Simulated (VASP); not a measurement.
Computed with LDA (Ceperley-Alder, Perdew-Zunger), VASP's LDA PAW potentials (set 64) (plane waves; VASP).

VASP ran on this input.

### KPOINTS
```
Automatic mesh
0
Gamma
4 4 4
0 0 0
```

### POSCAR
```
CsSnI3
1
    6.0850152536     0.0000000000     0.0000000000
    0.0000000000     6.0850152536     0.0000000000
    0.0000000000     0.0000000000     6.0850152536
Cs Sn I
1 1 3
Direct
  0.0000000000   0.0000000000   0.0000000000
  0.5000000000   0.5000000000   0.5000000000
  0.5000000000   0.0000000000   0.5000000000
  0.0000000000   0.5000000000   0.5000000000
  0.5000000000   0.5000000000   0.0000000000
```

**INCAR**
```
ALGO = Normal
EDIFF = 1E-7
ENCUT = 520
ISIF = 2
ISMEAR = 0
LASPH = T
LCHARG = F
LMAXMIX = 4
LREAL = F
LWAVE = F
NELM = 100
PREC = Accurate
SIGMA = 0.05
SYSTEM = CsSnI3
```

POTCAR, in this order: Cs_sv Sn_d I (LDA.64 set). Program: vasp_std.

Output

**OUTCAR**
```
 ion  position               nearest neighbor table
   1  0.000  0.000  0.000-
   2  0.500  0.500  0.500-   3 3.04   4 3.04   5 3.04   5 3.04   3 3.04   4 3.04
   3  0.500  0.000  0.500-   2 3.04   2 3.04
   4  0.000  0.500  0.500-   2 3.04   2 3.04
   5  0.500  0.500  0.000-   2 3.04   2 3.04
  LATTYP: Found a simple cubic cell.
 ALAT       =     6.0850152536
 Subroutine PRICEL returns:
 Original cell was already a primitive cell.
 Subroutine GETGRP returns: Found 48 space group operations
The static configuration has the point symmetry O_h .
The dynamic configuration has the point symmetry O_h .
 Subroutine INISYM returns: Found 48 space group operations
 Subroutine IBZKPT returns following result:
 Found     10 irreducible k-points:

 Following reciprocal coordinates:
            Coordinates               Weight
  0.000000  0.000000  0.000000      1.000000
  0.250000  0.000000  0.000000      6.000000
  0.500000  0.000000  0.000000      3.000000
  0.250000  0.250000  0.000000     12.000000
  0.500000  0.250000  0.000000     12.000000
  0.500000  0.500000  0.000000      3.000000
  0.250000  0.250000  0.250000      8.000000
  0.500000  0.250000  0.250000     12.000000
  0.500000  0.500000  0.250000      6.000000
  0.500000  0.500000  0.500000      1.000000
   k-points           NKPTS =     10   k-points in BZ     NKDIM =     10   number of bands    NBANDS=     26
   number of dos      NEDOS =    301   number of ions     NIONS =      5
   total plane-waves  NPLWV = 110592
   dimension x,y,z NGX =    48 NGY =   48 NGZ =   48
   dimension x,y,z NGXF=    96 NGYF=   96 NGZF=   96
   ions per type =               1   1   3
   PREC   = accura    normal or accurate (medium, high low for compatibility)
   ISTART =      0    job   : 0-new  1-cont  2-samecut
   ICHARG =      2    charge: 1-file 2-atom 10-const
   ISPIN  =      1    spin polarized calculation?
   LNONCOLLINEAR =      F non collinear calculations
   LSORBIT =      F    spin-orbit coupling
   INIWAV =      1    electr: 0-lowe 1-rand  2-diag
   ENCUT  =  520.0 eV  38.22 Ry    6.18 a.u.  11.31 11.31 11.31*2*pi/ulx,y,z
   NELM   =    100;   NELMIN=  2; NELMDL= -5     # of ELM steps
   EDIFF  = 0.1E-06   stopping-criterion for ELM
   LREAL  =      F    real-space projection
   NLSPLINE    = F    spline interpolate recip. space projectors
   LMAXMIX     =    4 max onsite mixed and CHGCAR
   VOSKOWN=      0    Vosko Wilk Nusair interpolation
   EDIFFG = 0.1E-05   stopping-criterion for IOM
   NSW    =      0    number of steps for IOM
   NBLOCK =      1;   KBLOCK =      1    inner block; outer block
   IBRION =     -1    ionic relax: 0-MD 1-quasi-New 2-CG
   NFREE  =      0    steps in history (QN), initial steepest desc. (CG)
   ISIF   =      2    stress and relaxation
   ISYM   =      2    0-nonsym 1-usesym 2-fastsym
   TEIN   =    0.0    initial temperature
   TEBEG  =    0.0;   TEEND  =   0.0 temperature during run
   SMASS  =  -3.00    Nose mass-parameter (am)
   PSTRESS=    0.0 pullay stress
   NELECT =      44.0000    total number of electrons
   EFERMI =   0.00;   METHOD = LEGACY
   ISMEAR =     0;   SIGMA  =   0.05  broadening in eV -4-tet -1-fermi 0-gaus
   IALGO  =     38    algorithm
   LDIAG  =      T    sub-space diagonalisation (order eigenvalues)
   IMIX   =      4    mixing-type and parameters
     AMIX     =   0.40;   BMIX     =  1.00
     AMIX_MAG =   1.60;   BMIX_MAG =  1.00
     AMIN     =   0.10
   GGA     = CA    functional components
   VOSKOWN =     0    Vosko Wilk Nusair interpolation
   LHFCALC =     F    Hartree Fock is set to
   LHFONE  =     F    Hartree Fock one center treatment
   AEXX    =    0.0000 exact exchange contribution
   IVDW    =     0    specifies the selected vdW correction
...
```

File OSZICAR:
```
       N       E                     dE             d eps       ncg     rms          rms(c)
DAV:   1     0.360326600467E+03    0.36033E+03   -0.18429E+04   520   0.158E+03
DAV:   2     0.316998210391E+02   -0.32863E+03   -0.32039E+03   576   0.326E+02
DAV:   3    -0.141447319057E+02   -0.45845E+02   -0.44923E+02   624   0.130E+02
DAV:   4    -0.161735459795E+02   -0.20288E+01   -0.20248E+01   636   0.312E+01
DAV:   5    -0.162373051289E+02   -0.63759E-01   -0.63701E-01   814   0.531E+00    0.474E+00
DAV:   6    -0.160355320835E+02    0.20177E+00   -0.35180E-01   684   0.346E+00    0.316E+00
DAV:   7    -0.160068346356E+02    0.28697E-01   -0.24607E-01   688   0.219E+00    0.868E-01
DAV:   8    -0.160040572431E+02    0.27774E-02   -0.40826E-02   624   0.137E+00    0.244E-01
DAV:   9    -0.160037711655E+02    0.28608E-03   -0.19702E-03   718   0.318E-01    0.996E-02
DAV:  10    -0.160037753442E+02   -0.41787E-05   -0.58427E-04   632   0.144E-01    0.469E-02
DAV:  11    -0.160037473916E+02    0.27953E-04   -0.19273E-04   692   0.912E-02    0.878E-03
DAV:  12    -0.160037466750E+02    0.71666E-06   -0.18646E-05   636   0.231E-02    0.948E-03
DAV:  13    -0.160037467724E+02   -0.97415E-07   -0.84190E-07   664   0.536E-03
   1 F= -.16003747E+02 E0= -.16003045E+02  d E =-.140341E-02
```

OUTCAR:
```
------------------------ aborting loop because EDIFF is reached ----------------------------------------
  FORCE on cell =-STRESS in cart. coord.  units (eV):
  Direction    XX          YY          ZZ          XY          YZ          ZX
  --------------------------------------------------------------------------------------
  Total       -0.4662528     -0.4662528     -0.4662528     -0.0000000      0.0000000      0.0000000
  in kB       -3.3154845     -3.3154845     -3.3154845     -0.0000000      0.0000000      0.0000000
  external PRESSURE =      -3.3154845 kB  Pullay stress =       0.0000000 kB
  volume of cell :      225.31
      direct lattice vectors                 reciprocal lattice vectors
     6.085015254  0.000000000  0.000000000     0.164338125  0.000000000  0.000000000
     0.000000000  6.085015254  0.000000000     0.000000000  0.164338125  0.000000000
     0.000000000  0.000000000  6.085015254     0.000000000  0.000000000  0.164338125
 POSITION                                       TOTAL-FORCE (eV/Angst)
 -----------------------------------------------------------------------------------
      0.00000      0.00000      0.00000         0.000000      0.000000      0.000000
      3.04251      3.04251      3.04251         0.000000      0.000000      0.000000
      3.04251      0.00000      3.04251         0.000000      0.000000      0.000000
      0.00000      3.04251      3.04251         0.000000      0.000000      0.000000
      3.04251      3.04251      0.00000         0.000000      0.000000      0.000000
 -----------------------------------------------------------------------------------
    total drift:                                0.000000     -0.000000     -0.000000
  FREE ENERGIE OF THE ION-ELECTRON SYSTEM (eV)
  ---------------------------------------------------
  free  energy   TOTEN  =       -16.0037467724 eV

  energy  without entropy=      -16.0023433636  energy(sigma->0) =      -16.00304507
```
(Selected blocks of OUTCAR.)

**OUTCAR**
```
 val. band max:        2.6349856143   @ k =   0.5000   0.5000   0.2500

 cond. band min:       3.3990953894   @ k =   0.5000   0.5000   0.5000


 Fermi energy:         3.3760013316

 k-point     1 :       0.0000    0.0000    0.0000
  band No.  band energies     occupation
      1     -19.0448      2.00000
      2     -18.8246      2.00000
      3     -18.8246      2.00000
      4     -18.7910      2.00000
      5     -18.7910      2.00000
      6     -18.7910      2.00000
      7     -10.4030      2.00000
      8      -9.5424      2.00000
      9      -9.5424      2.00000
     10      -5.8519      2.00000
     11      -5.8519      2.00000
     12      -5.8519      2.00000
     13      -3.0995      2.00000
     14      -1.8524      2.00000
     15      -1.8524      2.00000
     16      -1.8524      2.00000
     17       0.7264      2.00000
     18       0.7264      2.00000
     19       0.7264      2.00000
     20       0.9220      2.00000
     21       0.9220      2.00000
     22       0.9220      2.00000
     23       5.0380      0.00000
     24       5.9254      0.00000
     25       5.9254      0.00000
     26       6.3291      0.00000

 k-point     2 :       0.2500    0.0000    0.0000
  band No.  band energies     occupation
      1     -19.0445      2.00000
      2     -18.8246      2.00000
      3     -18.8235      2.00000
      4     -18.7912      2.00000
      5     -18.7912      2.00000
      6     -18.7910      2.00000
      7     -10.3144      2.00000
      8      -9.6567      2.00000
      9      -9.5403      2.00000
     10      -5.8464      2.00000
     11      -5.8464      2.00000
     12      -5.8370      2.00000
     13      -3.7649      2.00000
     14      -1.7959      2.00000
     15      -1.7959      2.00000
     16      -0.7174      2.00000
     17       0.6008      2.00000
     18       0.6008      2.00000
     19       0.6169      2.00000
     20       0.8286      2.00000
     21       0.8286      2.00000
     22       0.9183      2.00000
...
```

Unless said otherwise, spin-orbit coupling is left out, though it shifts the bands of the heavy elements here. The band edges printed above don't bound a gap: at k = (0.5, 0.5, 0.5), bands 22 to 25 lie at 3.3991 to 3.4022 eV and are all partly filled, so this run has no gap.

The compound is CsSnI3 in the cubic perovskite structure, the ideal cubic form; the compound distorts at low or room temperature. This cell is one point of a volume scan, at 1.03 of the reference volume.
